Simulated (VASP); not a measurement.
AlSb (zinc blende): the formation energy from VASP (plane waves, PAW) at several levels of theory. The references are the elements' solids at the same level; no temperature or zero-point terms are added.    Spin-orbit coupling is left out, for AlSb and for solid Sb alike.

| level | formation energy (eV/atom) |
|---|---|
| LDA | -0.134 |
| PBE | -0.158 |
| PBEsol | -0.107 |

The cell of the LDA run:

```
CELL_PARAMETERS angstrom
      0.00000     3.06041     3.06041
      3.06041     0.00000     3.06041
      3.06041     3.06041     0.00000
ATOMIC_POSITIONS crystal
  Al 0.00000 0.00000 0.00000
  Sb 0.25000 0.25000 0.25000
```

Only levels that ran to the end are used. Left out are those held back, those with too coarse a band path, GW runs whose mesh misses a band edge, hybrids' fits of cells that aren't cubic and levels without matching references; a question may draw on a part of the rest.
